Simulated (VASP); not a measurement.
All values below come from PBE GGA, VASP's PBE PAW potentials (set 64) (plane waves; VASP 6.6.1).

VASP ran on this input.

### INCAR
```
# general
SYSTEM =Cu, (111) planes slid
PREC   =Normal
ENCUT  =400
LREAL  =Auto
LASPH  =T
SYMPREC=1E-4

# electronic loop
EDIFF  =1E-6
NELM   =100
NELMIN =4
ALGO   =Normal
LMAXMIX=4

# smearing
ISMEAR =1
SIGMA  =0.1

# functional
GGA    =PE

# output
LWAVE  =F
LCHARG =F
LORBIT =11
LVHAR  =T
```

**POSCAR**
```
Cu, (111) planes slid
1
    2.5526550000     0.0000000000     0.0000000000
   -1.2763280000     2.2106640000     0.0000000000
   -0.4786230000    -0.2763330000    18.7581100000
Cu
9
Direct
  0.0000250000   0.0000130000   0.0001000000
  0.6944690000   0.3472350000   0.1112110000
  0.3889140000   0.6944570000   0.2223220000
  0.0833580000   0.0416790000   0.3334330000
  0.7778030000   0.3889010000   0.4445440000
  0.4722470000   0.7361240000   0.5556560000
  0.1666920000   0.0833460000   0.6667670000
  0.8611360000   0.4305680000   0.7778780000
  0.5555810000   0.7777900000   0.8889890000
```

File KPOINTS:
```
Automatic mesh
0
Gamma
14 14 2
0 0 0
```

POTCAR, in this order: Cu (PBE.64 set). Program: vasp_std. Read from the step before: WAVECAR.

The run wrote:

**OUTCAR**
```
 ion  position               nearest neighbor table
   1  0.000  0.000  0.000-   9 2.28   2 2.55   2 2.55   2 2.55   9 2.76   9 2.76
   2  0.694  0.347  0.111-   3 2.55   1 2.55   1 2.55   3 2.55   1 2.55   3 2.55
   3  0.389  0.694  0.222-   2 2.55   4 2.55   4 2.55   2 2.55   4 2.55   2 2.55
   4  0.083  0.042  0.333-   5 2.55   3 2.55   3 2.55   5 2.55   3 2.55   5 2.55
   5  0.778  0.389  0.445-   4 2.55   4 2.55   4 2.55   6 2.55   6 2.55   6 2.55
   6  0.472  0.736  0.556-   7 2.55   7 2.55   7 2.55   5 2.55   5 2.55   5 2.55
   7  0.167  0.083  0.667-   6 2.55   8 2.55   8 2.55   6 2.55   8 2.55   6 2.55
   8  0.861  0.431  0.778-   9 2.55   7 2.55   7 2.55   9 2.55   7 2.55   9 2.55
   9  0.556  0.778  0.889-   1 2.28   8 2.55   8 2.55   8 2.55   1 2.76   1 2.76
  LATTYP: Found a base centered monoclinic cell.
 ALAT       =     4.4213276826
 B/A-ratio  =     0.5773503722
 C/A-ratio  =     4.2444829073
 COS(beta)  =    -0.0294500064
 Subroutine PRICEL returns:
 Original cell was already a primitive cell.
 Subroutine GETGRP returns: Found  4 space group operations
The static configuration has the point symmetry C_1h.
 The point group associated with its full space group is C_2h.
The dynamic configuration has the point symmetry C_1h.
 Subroutine INISYM returns: Found  4 space group operations
 Subroutine IBZKPT returns following result:
 Found    114 irreducible k-points:

 Following reciprocal coordinates:
            Coordinates               Weight
  0.000000  0.000000  0.000000      1.000000
  0.071429  0.000000 -0.000000      2.000000
  0.142857  0.000000  0.000000      2.000000
  0.214286  0.000000 -0.000000      2.000000
  0.285714  0.000000  0.000000      2.000000
  0.357143  0.000000  0.000000      2.000000
  0.428571  0.000000 -0.000000      2.000000
  0.500000  0.000000  0.000000      1.000000
  0.000000  0.071429 -0.000000      4.000000
  0.071429  0.071429 -0.000000      4.000000
  0.142857  0.071429 -0.000000      4.000000
  0.214286  0.071429 -0.000000      4.000000
  0.285714  0.071429  0.000000      4.000000
  0.357143  0.071429  0.000000      4.000000
  0.428571  0.071429 -0.000000      4.000000
  0.000000  0.142857 -0.000000      4.000000
  0.071429  0.142857 -0.000000      4.000000
  0.142857  0.142857 -0.000000      4.000000
  0.214286  0.142857 -0.000000      4.000000
  0.285714  0.142857  0.000000      4.000000
  0.357143  0.142857  0.000000      4.000000
  0.428571  0.142857 -0.000000      2.000000
 -0.071429  0.142857 -0.000000      2.000000
  0.000000  0.214286 -0.000000      4.000000
  0.071429  0.214286 -0.000000      4.000000
  0.142857  0.214286  0.000000      4.000000
  0.214286  0.214286 -0.000000      4.000000
  0.285714  0.214286 -0.000000      4.000000
  0.357143  0.214286 -0.000000      4.000000
 -0.142857  0.214286 -0.000000      4.000000
  0.000000  0.285714 -0.000000      4.000000
  0.071429  0.285714 -0.000000      4.000000
  0.142857  0.285714  0.000000      4.000000
  0.214286  0.285714 -0.000000      4.000000
  0.285714  0.285714  0.000000      4.000000
  0.357143  0.285714 -0.000000      2.000000
 -0.214286  0.285714 -0.000000      4.000000
 -0.142857  0.285714 -0.000000      2.000000
  0.000000  0.357143 -0.000000      4.000000
  0.071429  0.357143 -0.000000      4.000000
   k-points           NKPTS =    114   k-points in BZ     NKDIM =    114   number of bands    NBANDS=     59
   number of dos      NEDOS =    301   number of ions     NIONS =      9
   total plane-waves  NPLWV =  13824
   dimension x,y,z NGX =    12 NGY =   12 NGZ =   96
   dimension x,y,z NGXF=    24 NGYF=   24 NGZF=  192
   ions per type =               9
   PREC   = normal    normal or accurate (medium, high low for compatibility)
   ISTART =      1    job   : 0-new  1-cont  2-samecut
...
```

OSZICAR:
```
       N       E                     dE             d eps       ncg     rms          rms(c)
DAV:   1    -0.333823176878E+02   -0.33382E+02   -0.67131E-05 16233   0.296E-01    0.249E-02
DAV:   2    -0.333823648321E+02   -0.47144E-04   -0.48702E-04 15924   0.901E-01    0.455E-02
DAV:   3    -0.333823118477E+02    0.52984E-04   -0.42301E-04 16002   0.776E-01    0.146E-02
DAV:   4    -0.333823054399E+02    0.64078E-05   -0.35363E-05 16026   0.241E-01    0.275E-03
DAV:   5    -0.333823053581E+02    0.81878E-07   -0.21946E-06  9014   0.425E-02
   1 F= -.33382305E+02 E0= -.33382083E+02  d E =-.666903E-03
```

OUTCAR:
```
------------------------ aborting loop because EDIFF is reached ----------------------------------------
  FORCE on cell =-STRESS in cart. coord.  units (eV):
  Direction    XX          YY          ZZ          XY          YZ          ZX
  --------------------------------------------------------------------------------------
  Total        1.7550618      1.3669809      2.4147494      0.3360877      0.5726682      0.9919049
  in kB       26.5643421     20.6904101     36.5492695      5.0869704      8.6678165     15.0133173
  external PRESSURE =      27.9346739 kB  Pullay stress =       0.0000000 kB
  volume of cell :      105.85
      direct lattice vectors                 reciprocal lattice vectors
     2.552655000  0.000000000  0.000000000     0.391748983  0.226176477  0.013327574
    -1.276328000  2.210664000  0.000000000     0.000000000  0.452352777  0.006663784
    -0.478623000 -0.276333000 18.758110000     0.000000000  0.000000000  0.053310275
 POSITION                                       TOTAL-FORCE (eV/Angst)
 -----------------------------------------------------------------------------------
     -0.00000      0.00000      0.00188         0.502520      0.290130      0.617066
      1.27633      0.73689      2.08611        -0.001490     -0.000860      0.019952
     -0.00000      1.47378      4.17034         0.003525      0.002035     -0.001831
     -0.00000     -0.00000      6.25457         0.003983      0.002300      0.000146
      1.27633      0.73689      8.33881         0.000000     -0.000000      0.000000
     -0.00000      1.47378     10.42306        -0.003983     -0.002300     -0.000146
      0.00000      0.00000     12.50729        -0.003525     -0.002035      0.001831
      1.27633      0.73689     14.59152         0.001490      0.000860     -0.019952
      0.00000      1.47378     16.67575        -0.502520     -0.290130     -0.617066
 -----------------------------------------------------------------------------------
    total drift:                                0.000824      0.000163      0.001122
  FREE ENERGIE OF THE ION-ELECTRON SYSTEM (eV)
  ---------------------------------------------------
  free  energy   TOTEN  =       -33.3823053581 eV

  energy  without entropy=      -33.3816384546  energy(sigma->0) =      -33.38208306

 total charge

# of ion       s       p       d       tot
------------------------------------------
    1        0.454   0.389   9.179  10.022
    2        0.449   0.385   9.172  10.006
    3        0.449   0.385   9.172  10.006
    4        0.449   0.385   9.172  10.006
    5        0.449   0.385   9.172  10.006
    6        0.449   0.385   9.172  10.006
    7        0.449   0.385   9.172  10.006
    8        0.449   0.385   9.172  10.006
    9        0.454   0.389   9.179  10.022
--------------------------------------------------
tot          4.052   3.472  82.563  90.087
```
(Selected blocks of OUTCAR.)

File OUTCAR:
```
 val. band max:        7.6092326507   @ k =   0.3571   0.0000   0.0000

 cond. band min:       7.6150914934   @ k =   0.0714   0.0714  -0.0000


 Fermi energy:         7.6139649662

 k-point     1 :       0.0000    0.0000    0.0000
  band No.  band energies     occupation
      1      -1.7461      2.00000
      2      -1.3010      2.00000
      3      -1.2948      2.00000
      4      -0.0311      2.00000
      5      -0.0260      2.00000
      6       1.6305      2.00000
      7       1.6371      2.00000
      8       2.4675      2.00000
      9       2.5001      2.00000
     10       4.0975      2.00000
     11       4.3519      2.00000
     12       4.4149      2.00000
     13       4.5017      2.00000
     14       4.5595      2.00000
     15       4.5620      2.00000
     16       4.5777      2.00000
     17       4.5792      2.00000
     18       4.5841      2.00000
     19       4.5977      2.00000
     20       4.6028      2.00000
     21       4.6174      2.00000
     22       4.6202      2.00000
     23       4.6548      2.00000
     24       4.6710      2.00000
     25       4.6711      2.00000
     26       4.6822      2.00000
     27       4.6919      2.00000
     28       4.7003      2.00000
     29       4.7205      2.00000
     30       4.7358      2.00000
     31       4.7520      2.00000
     32       4.7809      2.00000
     33       4.7900      2.00000
     34       4.8381      2.00000
     35       5.3318      2.00000
     36       5.3395      2.00000
     37       5.4050      2.00000
     38       5.4111      2.00000
     39       5.4142      2.00000
     40       5.4157      2.00000
     41       5.4342      2.00000
     42       5.4675      2.00000
     43       5.4805      2.00000
     44       5.5948      2.00000
     45       5.6401      2.00000
     46       5.7272      2.00000
     47       5.7390      2.00000
     48       5.8070      2.00000
     49       5.8974      2.00000
     50       5.9374      2.00000
     51       5.9610      2.00000
...
```

The cell is a supercell, built from Cu (fcc).
